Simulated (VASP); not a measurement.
Calculation: PBEsol GGA, VASP's PBE PAW potentials (set 64) (plane waves; VASP 6.6.1).

VASP input:

KPOINTS:
```
kpoints
0
Gamma
4 4 3
```

POSCAR:
```
Cu2As
1
    3.7880000000     0.0000000000     0.0000000000
    0.0000000000     3.7880000000     0.0000000000
    0.0000000000     0.0000000000     5.9420000000
As Cu
2 4
Direct
  0.0000000000   0.5000000000   0.7090000000
  0.5000000000   0.0000000000   0.2910000000
  0.0000000000   0.0000000000   0.0000000000
  0.5000000000   0.5000000000   0.0000000000
  0.0000000000   0.5000000000   0.3030000000
  0.5000000000   0.0000000000   0.6970000000
```

INCAR:
```
SYSTEM = Cu2As
PREC = Accurate
ENCUT = 300
EDIFF = 1E-6
NELM = 100
ALGO = Normal
LREAL = .FALSE.
LASPH = .TRUE.
ISMEAR = -1
SIGMA = 0.136
GGA = PS
LMAXMIX = 4
LWAVE = .FALSE.
LCHARG = .FALSE.
ISIF = 2
```

POTCAR, in this order: As Cu (PBE.64 set). Program: vasp_std.

Output

File OSZICAR:
```
       N       E                     dE             d eps       ncg     rms          rms(c)
DAV:   1     0.360152879949E+03    0.36015E+03   -0.16731E+04   768   0.159E+03
DAV:   2    -0.220290418266E+01   -0.36236E+03   -0.35430E+03   768   0.369E+02
DAV:   3    -0.314077874417E+02   -0.29205E+02   -0.28410E+02  1032   0.143E+02
DAV:   4    -0.322584533811E+02   -0.85067E+00   -0.84719E+00  1184   0.259E+01
DAV:   5    -0.322653050597E+02   -0.68517E-02   -0.68491E-02  1192   0.272E+00    0.179E+01
DAV:   6    -0.314628651742E+02    0.80244E+00   -0.79408E+01   968   0.167E+02    0.125E+01
DAV:   7    -0.275597117469E+02    0.39032E+01   -0.16712E+01   896   0.939E+01    0.256E+00
DAV:   8    -0.276329416289E+02   -0.73230E-01   -0.26639E+00  1120   0.350E+01    0.162E+00
DAV:   9    -0.276513881103E+02   -0.18446E-01   -0.44976E-01  1152   0.187E+01    0.163E+00
DAV:  10    -0.276015226944E+02    0.49865E-01   -0.11916E-01  1064   0.706E+00    0.607E-01
DAV:  11    -0.275959642880E+02    0.55584E-02   -0.33364E-02  1208   0.246E+00    0.141E-01
DAV:  12    -0.275959542994E+02    0.99886E-05   -0.42917E-03  1224   0.746E-01    0.428E-02
DAV:  13    -0.275960855254E+02   -0.13123E-03   -0.56101E-04  1040   0.483E-01    0.771E-02
DAV:  14    -0.275959607840E+02    0.12474E-03   -0.21373E-04  1000   0.323E-01    0.316E-02
DAV:  15    -0.275959436316E+02    0.17152E-04   -0.12229E-04  1248   0.146E-01    0.629E-03
DAV:  16    -0.275959439570E+02   -0.32543E-06   -0.10259E-05   968   0.256E-02    0.445E-03
DAV:  17    -0.275959434723E+02    0.48475E-06   -0.16935E-06   512   0.200E-02
   1 F= -.27595943E+02 E0= -.27555462E+02  d E =-.809629E-01
```

### OUTCAR
```
------------------------ aborting loop because EDIFF is reached ----------------------------------------
  FORCE on cell =-STRESS in cart. coord.  units (eV):
  Direction    XX          YY          ZZ          XY          YZ          ZX
  --------------------------------------------------------------------------------------
  Total       -3.3741244     -3.3741244     -3.2235528      0.0000000      0.0000000      0.0000000
  in kB      -63.4043541    -63.4043541    -60.5749101      0.0000000      0.0000000      0.0000000
  external PRESSURE =     -62.4612061 kB  Pullay stress =       0.0000000 kB
  volume of cell :       85.26
      direct lattice vectors                 reciprocal lattice vectors
     3.788000000  0.000000000  0.000000000     0.263991552  0.000000000  0.000000000
     0.000000000  3.788000000  0.000000000     0.000000000  0.263991552  0.000000000
     0.000000000  0.000000000  5.942000000     0.000000000  0.000000000  0.168293504
 POSITION                                       TOTAL-FORCE (eV/Angst)
 -----------------------------------------------------------------------------------
      0.00000      1.89400      4.21288        -0.000000     -0.000000      0.291385
      1.89400      0.00000      1.72912        -0.000000      0.000000     -0.291385
      0.00000      0.00000      0.00000        -0.000000      0.000000     -0.000000
      1.89400      1.89400      0.00000         0.000000     -0.000000     -0.000000
      0.00000      1.89400      1.80043        -0.000000      0.000000     -0.235631
      1.89400      0.00000      4.14157        -0.000000      0.000000      0.235631
 -----------------------------------------------------------------------------------
    total drift:                                0.000000     -0.000000     -0.000000
  FREE ENERGIE OF THE ION-ELECTRON SYSTEM (eV)
  ---------------------------------------------------
  free  energy   TOTEN  =       -27.5959434723 eV

  energy  without entropy=      -27.5149805812  energy(sigma->0) =      -27.55546203
```
(Selected blocks of OUTCAR.)

**OUTCAR**
```
 val. band max:        6.7510375162   @ k =   0.2500   0.0000   0.3333

 cond. band min:       7.1387679340   @ k =   0.5000   0.5000   0.0000


 Fermi energy:         6.9943773889

 k-point     1 :       0.0000    0.0000    0.0000
  band No.  band energies     occupation
      1      -6.2342      2.00000
      2      -4.3129      2.00000
      3       0.1369      2.00000
      4       2.3225      2.00000
      5       2.5019      2.00000
      6       2.5019      2.00000
      7       2.8873      2.00000
      8       3.0471      2.00000
      9       3.1918      2.00000
     10       3.6123      2.00000
     11       3.6123      2.00000
     12       3.7552      2.00000
     13       3.9115      2.00000
     14       4.1097      2.00000
     15       4.1097      2.00000
     16       4.1993      2.00000
     17       4.2228      2.00000
     18       4.4979      2.00000
     19       4.5590      2.00000
     20       4.6715      2.00000
     21       4.6715      2.00000
     22       4.7079      2.00000
     23       4.7939      2.00000
     24       4.7939      2.00000
     25       4.9403      2.00000
     26       6.2633      1.99079
     27       7.7786      0.00624
     28       7.9933      0.00129
     29       7.9933      0.00129
     30       9.6730      0.00000
     31      11.1592      0.00000
     32      12.3992      0.00000

 k-point     2 :       0.2500    0.0000    0.0000
  band No.  band energies     occupation
      1      -5.7317      2.00000
      2      -4.1697      2.00000
      3       0.6782      2.00000
      4       1.4701      2.00000
      5       1.8819      2.00000
      6       2.5072      2.00000
      7       2.6621      2.00000
      8       3.0184      2.00000
      9       3.1141      2.00000
     10       3.1524      2.00000
     11       3.2045      2.00000
     12       3.6704      2.00000
     13       3.6786      2.00000
     14       3.9129      2.00000
     15       3.9265      2.00000
     16       4.1743      2.00000
...
```

At this cut-off the stress carries a Pulay error, which pulls relaxed volumes low.

The structure comes from a measured Cu2As entry of the Crystallography Open Database, whose conditions weren't checked. The cell was not relaxed at this level. The k-mesh is coarse (spacing up to 0.41 per Å, 2π included), so the numbers may not be converged in it. The space between the printed valence and conduction band edges is no band gap: band 27 is nearly empty at Γ, while band 28 is nearly full at other k-points, so bands cross the Fermi level between the mesh's points and the crystal is a metal at this level. The run is one of a series of settings (KPOINTS 4×4×3 Γ-centred mesh against the base run), some of them coarse on purpose.
